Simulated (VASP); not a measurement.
These are PBE GGA, VASP's PBE PAW potentials (set 64) (plane waves; VASP) values and carry that method's errors.

VASP input:

**KPOINTS**
```
Automatic
0
gamma
11 11 11
```

POSCAR:
```
Li
1
   -1.7450000000     1.7450000000     1.7450000000
    1.7450000000    -1.7450000000     1.7450000000
    1.7450000000     1.7450000000    -1.7450000000
Li
1
Direct
  0.0000000000   0.0000000000   0.0000000000
```

### INCAR
```
ALGO = Normal
EDIFF = 1E-6
ENCUT = 400
GGA = PE
ISIF = 2
ISMEAR = 0
LASPH = .True.
LCHARG = .False.
LREAL = .False.
LWAVE = .False.
NELM = 100
PREC = Accurate
SIGMA = 0.136
SYSTEM = Li
```

POTCAR, in this order: Li_sv (PBE.64 set). Program: vasp_std.

Output

**OSZICAR**
```
       N       E                     dE             d eps       ncg     rms          rms(c)
DAV:   1     0.194958787840E+00    0.19496E+00   -0.61262E+02   575   0.349E+02
DAV:   2    -0.181405725520E+01   -0.20090E+01   -0.19940E+01   760   0.545E+01
DAV:   3    -0.192014169717E+01   -0.10608E+00   -0.10608E+00   720   0.756E+00
DAV:   4    -0.192178720156E+01   -0.16455E-02   -0.16455E-02   720   0.104E+00
DAV:   5    -0.192180604999E+01   -0.18848E-04   -0.18848E-04   730   0.968E-02    0.513E-01
DAV:   6    -0.191833191739E+01    0.34741E-02   -0.43396E-04   815   0.189E-01    0.284E-01
DAV:   7    -0.191823103559E+01    0.10088E-03   -0.15690E-03   970   0.311E-01    0.316E-02
DAV:   8    -0.191821272295E+01    0.18313E-04   -0.17164E-04   665   0.108E-01    0.146E-02
DAV:   9    -0.191823148000E+01   -0.18757E-04   -0.42892E-06   710   0.271E-02    0.720E-04
DAV:  10    -0.191823246182E+01   -0.98182E-06   -0.45175E-07   345   0.842E-03
   1 F= -.19182325E+01 E0= -.19161212E+01  d E =-.422246E-02
```

File OUTCAR:
```
------------------------ aborting loop because EDIFF is reached ----------------------------------------
  FORCE on cell =-STRESS in cart. coord.  units (eV):
  Direction    XX          YY          ZZ          XY          YZ          ZX
  --------------------------------------------------------------------------------------
  Total       -0.5307720     -0.5307720     -0.5307720      0.0000000      0.0000000     -0.0000000
  in kB      -40.0103442    -40.0103442    -40.0103442      0.0000000      0.0000000     -0.0000000
  external PRESSURE =     -40.0103442 kB  Pullay stress =       0.0000000 kB
  volume of cell :       21.25
      direct lattice vectors                 reciprocal lattice vectors
    -1.745000000  1.745000000  1.745000000     0.000000000  0.286532951  0.286532951
     1.745000000 -1.745000000  1.745000000     0.286532951  0.000000000  0.286532951
     1.745000000  1.745000000 -1.745000000     0.286532951  0.286532951  0.000000000
 POSITION                                       TOTAL-FORCE (eV/Angst)
 -----------------------------------------------------------------------------------
      0.00000      0.00000      0.00000         0.000000      0.000000      0.000000
 -----------------------------------------------------------------------------------
    total drift:                                0.000000     -0.000000     -0.000000
  FREE ENERGIE OF THE ION-ELECTRON SYSTEM (eV)
  ---------------------------------------------------
  free  energy   TOTEN  =        -1.9182324618 eV

  energy  without entropy=       -1.9140100005  energy(sigma->0) =       -1.91612123
```
(Selected blocks of OUTCAR.)

### OUTCAR
```
 val. band max:        0.5281053914   @ k =   0.4545   0.0000   0.0000

 cond. band min:       0.7182830285   @ k =  -0.4545   0.4545   0.0909


 Fermi energy:         0.5510722979

 k-point     1 :       0.0000    0.0000    0.0000
  band No.  band energies     occupation
      1     -46.2199      2.00000
      2      -2.9022      2.00000
      3      14.6100      0.00000
      4      14.6100      0.00000
      5      14.6102      0.00000

 k-point     2 :       0.0909    0.0000    0.0000
  band No.  band energies     occupation
      1     -46.2184      2.00000
      2      -2.7387      2.00000
      3      13.6039      0.00000
      4      13.9220      0.00000
      5      14.3524      0.00000

 k-point     3 :       0.1818    0.0000    0.0000
  band No.  band energies     occupation
      1     -46.2152      2.00000
      2      -2.2963      2.00000
      3      11.0549      0.00000
      4      12.7224      0.00000
      5      13.6864      0.00000

 k-point     4 :       0.2727    0.0000    0.0000
  band No.  band energies     occupation
      1     -46.2106      2.00000
      2      -1.5388      2.00000
      3       8.2907      0.00000
      4      11.6750      0.00000
      5      12.9230      0.00000

 k-point     5 :       0.3636    0.0000    0.0000
  band No.  band energies     occupation
      1     -46.2062      2.00000
      2      -0.5199      2.00000
      3       5.8522      0.00000
      4      10.9418      0.00000
      5      12.3219      0.00000

 k-point     6 :       0.4545    0.0000    0.0000
  band No.  band energies     occupation
      1     -46.2040      2.00000
      2       0.5281      1.18876
      3       4.0600      0.00000
      4      10.5683      0.00000
      5      12.0008      0.00000

 k-point     7 :       0.0909    0.0909    0.0000
  band No.  band energies     occupation
      1     -46.2161      2.00000
      2      -2.4423      2.00000
      3      12.3466      0.00000
...
```

At this cut-off the stress carries a Pulay error, which pulls relaxed volumes low.

The structure is a typed Li crystal (Im-3m). The cell was not relaxed at this level. Li is a metal: the space between the printed valence and conduction band edges comes from the finite k-mesh and is no band gap.
